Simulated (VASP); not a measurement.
# SnGeTe3 (R-3) in VASP: band structure with PBE

Aim: the band structure of SnGeTe3 with PBE.

All numbers are computed with VASP 6.6.1; they aren't measurements. Logs are shortened: lines on timing, memory, paths and dates and some standing lists are left out, and cuts for length are marked.

## Step 1: Starting point

It takes space group R-3 (No. 148, trigonal). The conventional cell has a = 7.235 Å, b = 7.235 Å, c = 22.085 Å, α = 90.00°, β = 90.00°, γ = 120.00°. Around Sn (site symmetry 3) lie 6 Te at 3.12 Å. Around Ge (site symmetry 3) lie 1 Ge at 2.47 Å and 3 Te at 2.62 Å. Te (site symmetry 1) has 1 Ge at 2.62 Å as nearest neighbours.

The cell was built by a generator and needn't be a form met in nature.

## Step 2: Band structure, PBE

The input, POSCAR:

```
SnGeTe3
1.0
    3.6175710000      2.0886060000      7.3616600000
   -3.6175710000      2.0886060000      7.3616600000
    0.0000000000     -4.1772110000      7.3616600000
Sn Ge Te
2 2 6
Direct
    0.6663460000      0.6663460000      0.6663460000
    0.3336540000      0.3336540000      0.3336540000
    0.9440790000      0.9440790000      0.9440790000
    0.0559210000      0.0559210000      0.0559210000
    0.5628710000      0.2527260000      0.9084980000
    0.2527260000      0.9084980000      0.5628710000
    0.4371290000      0.7472740000      0.0915020000
    0.7472740000      0.0915020000      0.4371290000
    0.9084980000      0.5628710000      0.2527260000
    0.0915020000      0.4371290000      0.7472740000
```

The input, INCAR.step1:

```
SYSTEM = SnGeTe3
  PREC = Accurate
  ENCUT = 520
  EDIFF = 1E-6
  ISMEAR = 0
  SIGMA = 0.1
  LREAL = .FALSE.
  LASPH = .TRUE.
  NELM = 100
  ALGO = Normal
  ISIF = 2
  LWAVE = .FALSE.
  LCHARG = .TRUE.
  GGA = PE
  NBANDS = 57
  KPAR = 4
```

The input, KPOINTS.step1:

```
Automatic mesh
0
G
  6 6 6
  0 0 0
```

The input, INCAR.step2:

```
SYSTEM = SnGeTe3
  PREC = Accurate
  ENCUT = 520
  EDIFF = 1E-6
  ISMEAR = 0
  SIGMA = 0.05
  LREAL = .FALSE.
  LASPH = .TRUE.
  NELM = 100
  ALGO = Normal
  ISIF = 2
  LWAVE = .FALSE.
  LCHARG = .FALSE.
  GGA = PE
  NBANDS = 57
  KPAR = 4
  ICHARG = 11
```

The input, KPOINTS.step2:

```
path GLB1,BZGX,QFP1Z,LP
15
line-mode
reciprocal
 0.0000000000  0.0000000000  0.0000000000  G
 0.5000000000  0.0000000000  0.0000000000  L

 0.5000000000  0.0000000000  0.0000000000  L
 0.5000000000  0.2203290717 -0.2203290717  B1

 0.7796709283  0.5000000000  0.2203290717  B
 0.5000000000  0.5000000000  0.5000000000  Z

 0.5000000000  0.5000000000  0.5000000000  Z
 0.0000000000  0.0000000000  0.0000000000  G

 0.0000000000  0.0000000000  0.0000000000  G
 0.3601645358  0.0000000000 -0.3601645358  X

 0.6398354642  0.3601645358  0.0000000000  Q
 0.5000000000  0.5000000000  0.0000000000  F

 0.5000000000  0.5000000000  0.0000000000  F
 0.6398354642  0.6398354642  0.2203290717  P1

 0.6398354642  0.6398354642  0.2203290717  P1
 0.5000000000  0.5000000000  0.5000000000  Z

 0.5000000000  0.0000000000  0.0000000000  L
 0.7796709283  0.3601645358  0.3601645358  P
```

Potentials or basis: VASP PAW PBE potentials, release 64 (Sn_d, Ge_d, Te).

Launch:

```
$ cat potpaw_PBE.64/Sn_d/POTCAR potpaw_PBE.64/Ge_d/POTCAR potpaw_PBE.64/Te/POTCAR > POTCAR
$ cp INCAR.step1 INCAR
$ cp KPOINTS.step1 KPOINTS
$ mpirun -np 4 vasp_std > vasp.out
$ cp INCAR.step2 INCAR
$ cp KPOINTS.step2 KPOINTS
$ mpirun -np 4 vasp_std > vasp.out
```

OUTCAR:

```text
SYSTEM = SnGeTe3
   PREC = Accurate
   ENCUT = 520
   EDIFF = 1E-6
   ISMEAR = 0
   LREAL = .FALSE.
   LASPH = .TRUE.
   NELM = 100
   ISIF = 2
   GGA = PE
   ICHARG = 11

 ion  position               nearest neighbor table
   1  0.666  0.666  0.666-   9 3.12   6 3.12   5 3.12   7 3.12  10 3.12   8 3.12
   2  0.334  0.334  0.334-  10 3.12   8 3.12   7 3.12   5 3.12   9 3.12   6 3.12
   3  0.944  0.944  0.944-   4 2.47   5 2.62   6 2.62   9 2.62
   4  0.056  0.056  0.056-   3 2.47   7 2.62   8 2.62  10 2.62
   5  0.563  0.253  0.908-   3 2.62   1 3.12   2 3.12
   6  0.253  0.908  0.563-   3 2.62   1 3.12   2 3.12
   7  0.437  0.747  0.092-   4 2.62   2 3.12   1 3.12
   8  0.747  0.092  0.437-   4 2.62   2 3.12   1 3.12
   9  0.908  0.563  0.253-   3 2.62   1 3.12   2 3.12
  10  0.092  0.437  0.747-   4 2.62   2 3.12   1 3.12

  LATTYP: Found a trigonal (rhomboedric) cell.
 ALAT       =     8.4642266581
 COS(alpha) =     0.6346664247

  Lattice vectors:

 A1 = (   3.6175710000,   2.0886060000,   7.3616600000)
 A2 = (  -3.6175710000,   2.0886060000,   7.3616600000)
 A3 = (   0.0000000000,  -4.1772110000,   7.3616600000)

Analysis of symmetry for initial positions (statically):
=====================================================================
 Subroutine PRICEL returns:
 Original cell was already a primitive cell.

 Routine SETGRP: Setting up the symmetry group for a
 trigonal (rhombohedral) supercell.

 Subroutine GETGRP returns: Found  6 space group operations
 (whereof  6 operations were pure point group operations)
 out of a pool of 12 trial point group operations.

The static configuration has the point symmetry S_6 .

Analysis of symmetry for dynamics (positions and initial velocities):
=====================================================================
 Subroutine PRICEL returns:
 Original cell was already a primitive cell.

 Routine SETGRP: Setting up the symmetry group for a
 trigonal (rhombohedral) supercell.

 Subroutine GETGRP returns: Found  6 space group operations
 (whereof  6 operations were pure point group operations)
 out of a pool of 12 trial point group operations.

The dynamic configuration has the point symmetry S_6 .

 Subroutine INISYM returns: Found  6 space group operations
 (whereof  6 operations are pure point group operations),
 and found     1 'primitive' translations

----------------------------------------------------------------------------------------

                                     Primitive cell

  volume of cell :     333.7341

  direct lattice vectors                    reciprocal lattice vectors
     3.617571000  2.088606000  7.361660000     0.138214288  0.079798053  0.045279639
    -3.617571000  2.088606000  7.361660000    -0.138214288  0.079798053  0.045279639
     0.000000000 -4.177211000  7.361660000     0.000000000 -0.159596107  0.045279650

  length of vectors
     8.464226658  8.464226658  8.464226468     0.165895040  0.165895040  0.165895039

  position of ions in fractional coordinates (direct lattice)
     0.666346000  0.666346000  0.666346000
     0.333654000  0.333654000  0.333654000
     0.944079000  0.944079000  0.944079000
     0.055921000  0.055921000  0.055921000
     0.562871000  0.252726000  0.908498000
     0.252726000  0.908498000  0.562871000
     0.437129000  0.747274000  0.091502000
     0.747274000  0.091502000  0.437129000
     0.908498000  0.562871000  0.252726000
     0.091502000  0.437129000  0.747274000

  ion indices of the primitive-cell ions
   primitive index   ion index
                 1           1
                 2           2
                 3           3
                 4           4
                 5           5
                 6           6
                 7           7
                 8           8
                 9           9
                10          10

----------------------------------------------------------------------------------------

 KPOINTS: path GLB1,BZGX,QFP1Z,LP

Interpolating k-points between supplied coordinates.

 Line segments in fractional coordinates (reciprocal lattice):
    0.000000  0.000000  0.000000  ...  0.500000  0.000000  0.000000
    0.500000  0.000000  0.000000  ...  0.500000  0.220329 -0.220329
    0.779671  0.500000  0.220329  ...  0.500000  0.500000  0.500000
    0.500000  0.500000  0.500000  ...  0.000000  0.000000  0.000000
    0.000000  0.000000  0.000000  ...  0.360165  0.000000 -0.360165
    0.639835  0.360165  0.000000  ...  0.500000  0.500000  0.000000
    0.500000  0.500000  0.000000  ...  0.639835  0.639835  0.220329
    0.639835  0.639835  0.220329  ...  0.500000  0.500000  0.500000
    0.500000  0.000000  0.000000  ...  0.779671  0.360165  0.360165

 Generated    15 points on each line segment, for a total of    135 k-points:

 Following reciprocal coordinates:
            Coordinates               Weight
  0.000000  0.000000  0.000000      0.007407
  0.035714  0.000000  0.000000      0.007407
  0.071429  0.000000  0.000000      0.007407
  0.107143  0.000000  0.000000      0.007407
  0.142857  0.000000  0.000000      0.007407
  0.178571  0.000000  0.000000      0.007407
[... 16 lines left out ...]
  0.500000  0.110165 -0.110165      0.007407
  0.500000  0.125902 -0.125902      0.007407
 [... further k-points ...]
   k-points           NKPTS =    135   k-points in BZ     NKDIM =    135   number of bands    NBANDS=     57
   number of dos      NEDOS =    301   number of ions     NIONS =     10
   total plane-waves  NPLWV = 262144
   dimension x,y,z NGX =    64 NGY =   64 NGZ =   64
   dimension x,y,z NGXF=   128 NGYF=  128 NGZF=  128
   ions per type =               2   2   6
   NGX,Y,Z   is equivalent  to a cutoff of  12.57, 12.57, 12.57 a.u.
   NGXF,Y,Z  is equivalent  to a cutoff of  25.14, 25.14, 25.14 a.u.
 SYSTEM =  SnGeTe3
   PREC   = accura    normal or accurate (medium, high low for compatibility)
   ISTART =      0    job   : 0-new  1-cont  2-samecut
   ICHARG =     11    charge: 1-file 2-atom 10-const
   ISPIN  =      1    spin polarized calculation?
   LNONCOLLINEAR =      F non collinear calculations
   LSORBIT =      F    spin-orbit coupling
   LASPH  =      T    aspherical Exc in radial PAW
   ENCUT  =  520.0 eV  38.22 Ry    6.18 a.u.  15.74 15.74 15.74*2*pi/ulx,y,z
   NELM   =    100;   NELMIN=  2; NELMDL=  0     # of ELM steps
   EDIFF  = 0.1E-05   stopping-criterion for ELM
   LREAL  =      F    real-space projection
   EDIFFG = 0.1E-04   stopping-criterion for IOM
   NSW    =      0    number of steps for IOM
   IBRION =     -1    ionic relax: 0-MD 1-quasi-New 2-CG
   NFREE  =      0    steps in history (QN), initial steepest desc. (CG)
   ISIF   =      2    stress and relaxation
   ISYM   =      2    0-nonsym 1-usesym 2-fastsym
   POTIM  = 0.5000    time-step for ionic-motion
   TEBEG  =    0.0;   TEEND  =   0.0 temperature during run
   PSTRESS=    0.0 pullay stress
   NELECT =      92.0000    total number of electrons
   NUPDOWN=      -1.0000    fix difference up-down
   EMIN   =  10.00;   EMAX   =-10.00  energy-range for DOS
   EFERMI =   0.00;   METHOD = LEGACY
   ISMEAR =     0;   SIGMA  =   0.05  broadening in eV -4-tet -1-fermi 0-gaus
   EFERMI_NEDOS =   21; number of points for ismear=-14 and -15
   IALGO  =     38    algorithm
   IMIX   =      4    mixing-type and parameters
     AMIX     =   0.40;   BMIX     =  1.00
     AMIX_MAG =   1.60;   BMIX_MAG =  1.00
  volume/ion in A,a.u.               =      33.37       225.21
  Fermi-wavevector in a.u.,A,eV,Ry     =   1.065460  2.013428 15.445410  1.135206
  Thomas-Fermi vector in A             =   2.201013
   LORBIT       =      0    0 simple, 1 ext, 2 COOP (PROOUT), +10 PAW based schemes
   GGA     = PE    functional components
   LHFCALC =     F    Hartree Fock is set to
   AEXX    =    0.0000 exact exchange contribution
   IVDW    =     0    specifies the selected vdW correction
   LEPSILON=     F    determine dielectric tensor
   LRPA    =     F    only Hartree local field effects (RPA)
 non-spin polarized calculation
 Gauss-broadening in eV      SIGMA  =   0.05
  energy-cutoff  :      520.00
  volume of cell :      333.73
 maximum number of plane-waves:      9069
 NGX is ok and might be reduce to    64

 number of electron      91.9999991 magnetization

 Free energy of the ion-electron system (eV)
  ---------------------------------------------------
  ext. energy  EPLUGINS =         0.00000000
  ---------------------------------------------------
  free energy    TOTEN  =       -36.93815063 eV

  energy without entropy =      -36.93466924  energy(sigma->0) =      -36.93640994

 E-fermi :   4.8582     XC(G=0):  -8.9373

 val. band max:        4.8519660636   @ k =   0.2830   0.0000  -0.2830
 cond. band min:       4.8645113675   @ k =   0.5699   0.4301   0.0000
 fundamental gap:      0.0125453039
 Fermi energy:         4.8582267901

 k-point     1 :       0.0000    0.0000    0.0000
  band No.  band energies     occupation
      1     -20.1483      2.00000
      2     -20.0739      2.00000
      3     -20.0739      2.00000
      4     -20.0548      2.00000
      5     -20.0548      2.00000
      6     -20.0405      2.00000
[... 49 lines left out ...]
     56       7.6888      0.00000
     57       8.3150      0.00000

 k-point     2 :       0.0357    0.0000    0.0000
  band No.  band energies     occupation
      1     -20.1483      2.00000
      2     -20.0739      2.00000
      3     -20.0739      2.00000
      4     -20.0548      2.00000
      5     -20.0548      2.00000
      6     -20.0405      2.00000
[... 49 lines left out ...]
     56       7.7240      0.00000
     57       8.3316      0.00000

 k-point     3 :       0.0714    0.0000    0.0000
  band No.  band energies     occupation
      1     -20.1483      2.00000
      2     -20.0739      2.00000
      3     -20.0739      2.00000
      4     -20.0548      2.00000
      5     -20.0548      2.00000
      6     -20.0405      2.00000
[... 1194 lines left out ...]
      1     -20.1483      2.00000
      2     -20.0739      2.00000
      3     -20.0739      2.00000
      4     -20.0548      2.00000
      5     -20.0548      2.00000
      6     -20.0404      2.00000
[... 49 lines left out ...]
     56       8.4019      0.00000
     57       8.5351      0.00000

 k-point    24 :       0.5000    0.1259   -0.1259
  band No.  band energies     occupation
      1     -20.1483      2.00000
      2     -20.0739      2.00000
      3     -20.0739      2.00000
      4     -20.0548      2.00000
      5     -20.0548      2.00000
      6     -20.0404      2.00000
[... 49 lines left out ...]
     56       8.3309      0.00000
     57       8.5295      0.00000

 [... further k-points ...]
[... 5 lines left out ...]
  --------------------------------------------------------------------------------------
  -------------------------------------------------------------------------------------
  Total        0.2606868      0.2606868     -1.3139052      0.0000000     -0.0000001     -0.0000000
  in kB        1.2514950      1.2514951     -6.3077446      0.0000001     -0.0000003     -0.0000000
  external PRESSURE =      -1.2682515 kB  Pullay stress =       0.0000000 kB

 VOLUME and BASIS-vectors are now :
 -----------------------------------------------------------------------------
  energy-cutoff  :      520.00
  volume of cell :      333.73
      direct lattice vectors                 reciprocal lattice vectors
     3.617571000  2.088606000  7.361660000     0.138214288  0.079798053  0.045279639
    -3.617571000  2.088606000  7.361660000    -0.138214288  0.079798053  0.045279639
     0.000000000 -4.177211000  7.361660000     0.000000000 -0.159596107  0.045279650

 POSITION                                       TOTAL-FORCE (eV/Angst)
 -----------------------------------------------------------------------------------
      0.00000      0.00000     14.71624         0.000000      0.000000      0.014555
      0.00000      0.00000      7.36874         0.000000     -0.000000     -0.014555
      0.00000      0.00000     20.84997         0.000000     -0.000000     -0.023694
      0.00000      0.00000      1.23501         0.000000      0.000000      0.023694
      1.12197     -2.09153     12.69220         0.006270     -0.015097     -0.049134
     -2.37230      0.07411     12.69220        -0.016209      0.002119     -0.049134
     -1.12197      2.09153      9.39278        -0.006270      0.015097      0.049134
      2.37230     -0.07411      9.39278         0.016209     -0.002119      0.049134
      1.25033      2.01742     12.69220         0.009940      0.012978     -0.049134
     -1.25033     -2.01742      9.39278        -0.009940     -0.012978      0.049134
 -----------------------------------------------------------------------------------
    total drift:                               -0.000000      0.000000     -0.000000

  FREE ENERGIE OF THE ION-ELECTRON SYSTEM (eV)
  ---------------------------------------------------
  free  energy   TOTEN  =       -36.9381506252 eV

  energy  without entropy=      -36.9346692450  energy(sigma->0) =      -36.93640994
```

Run time: 12 min. Hardware: 4 MPI ranks of Intel Xeon 6975P-C (Granite Rapids), shared host; peak memory 2 GiB.

Results:

```
Band gap along the path : none (metal or under the smearing width)
```

Levels at the corners of the path, in eV from the Fermi level:
```
point  band 42  band 43  band 44  band 45  band 46  band 47  band 48  band 49  band 50  band 51
    Γ    -0.81    -0.81    -0.78    -0.54    -0.54    -0.30     1.21     2.48     2.48     2.53
    L    -1.55    -1.48    -0.90    -0.83    -0.26     0.30     1.15     1.71     1.96     2.50
    L    -1.55    -1.48    -0.90    -0.83    -0.26     0.30     1.15     1.71     1.96     2.50
   B1    -1.54    -1.16    -0.94    -0.64    -0.36     0.04     1.03     1.35     2.26     2.61
    B    -1.54    -1.16    -0.94    -0.64    -0.36     0.04     1.03     1.35     2.26     2.61
    Z    -0.97    -0.97    -0.74    -0.44    -0.44     0.71     0.92     2.33     2.33     2.63
    Z    -0.97    -0.97    -0.74    -0.44    -0.44     0.71     0.92     2.33     2.33     2.63
    Γ    -0.81    -0.81    -0.78    -0.54    -0.54    -0.30     1.21     2.48     2.48     2.53
    Γ    -0.81    -0.81    -0.78    -0.54    -0.54    -0.30     1.21     2.48     2.48     2.53
    X    -1.46    -1.14    -1.03    -0.61    -0.28    -0.04     0.92     1.31     2.24     2.38
    Q    -1.46    -1.14    -1.03    -0.61    -0.28    -0.04     0.92     1.31     2.24     2.38
    F    -1.77    -1.08    -0.83    -0.51     0.16     0.45     0.94     1.54     2.39     2.64
    F    -1.77    -1.08    -0.83    -0.51     0.16     0.45     0.94     1.54     2.39     2.64
   P1    -1.55    -1.17    -0.92    -0.68    -0.11     0.54     1.19     1.64     2.34     2.50
   P1    -1.55    -1.17    -0.92    -0.68    -0.11     0.54     1.19     1.64     2.34     2.50
    Z    -0.97    -0.97    -0.74    -0.44    -0.44     0.71     0.92     2.33     2.33     2.63
    L    -1.55    -1.48    -0.90    -0.83    -0.26     0.30     1.15     1.71     1.96     2.50
    P    -1.55    -1.17    -0.92    -0.68    -0.11     0.54     1.19     1.64     2.34     2.50
```

Caveat: the log is that of the step along the path at fixed density, whose energy, stress, charges and moments have no meaning; spin-orbit coupling is left out, which moves the levels of the heavy elements.
